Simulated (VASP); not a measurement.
OSZICAR of a VASP run on ZnS (zinc blende):

OSZICAR:
```
       N       E                     dE             d eps       ncg     rms          rms(c)
DAV:   1     0.908491244915E+02    0.90849E+02   -0.90921E+03   754   0.169E+03
DAV:   2    -0.746173188617E+00   -0.91595E+02   -0.87037E+02   799   0.292E+02
DAV:   3    -0.660054145802E+01   -0.58544E+01   -0.58311E+01   929   0.758E+01
DAV:   4    -0.667114860517E+01   -0.70607E-01   -0.70569E-01   839   0.860E+00
DAV:   5    -0.667210950366E+01   -0.96090E-03   -0.96088E-03   944   0.103E+00    0.111E+01
DAV:   6    -0.620916680641E+01    0.46294E+00   -0.10963E+00  1018   0.438E+01    0.813E+00
DAV:   7    -0.618521262586E+01    0.23954E-01   -0.55533E-01   789   0.816E+00    0.383E+00
DAV:   8    -0.618371840243E+01    0.14942E-02   -0.89965E-03   946   0.183E+00    0.118E+00
DAV:   9    -0.618320427242E+01    0.51413E-03   -0.27522E-03   834   0.519E-01    0.115E-01
DAV:  10    -0.618324608171E+01   -0.41809E-04   -0.18283E-04   907   0.174E-01    0.969E-02
DAV:  11    -0.618331599047E+01   -0.69909E-04   -0.63086E-05   794   0.112E-01    0.752E-02
DAV:  12    -0.618331285576E+01    0.31347E-05   -0.20100E-05  1141   0.106E-01    0.174E-02
DAV:  13    -0.618331321191E+01   -0.35615E-06   -0.24113E-06   839   0.154E-02    0.277E-03
DAV:  14    -0.618331329825E+01   -0.86345E-07   -0.16353E-07   718   0.293E-03
   1 F= -.28583038E+00 E0= -.28583038E+00  d E =-.285830E+00
```

Which electronic solver shows in the log?

It is blocked Davidson (ALGO = Normal, or the opening steps of other solvers). The INCAR had ALGO = Normal.

Can the final energy be trusted as converged?

The run converged. It stopped with EDIFF = 1E-7, NELM = 100, NSW = 40 and EDIFFG = -0.01 after 1 ionic step (PBE GGA, plane waves, VASP's PBE PAW potentials (set 64)).

The compound is ZnS in the zinc blende structure. It was relaxed first under an external pressure of 30 GPa, and this run keeps that pressure (PSTRESS = 300). F and E0 in the last line therefore include the PV term: they give the enthalpy, -0.286 eV, while the energy itself is -6.183 eV. At this pressure zinc blende is not the stable phase of ZnS; the cell is held in that structure.
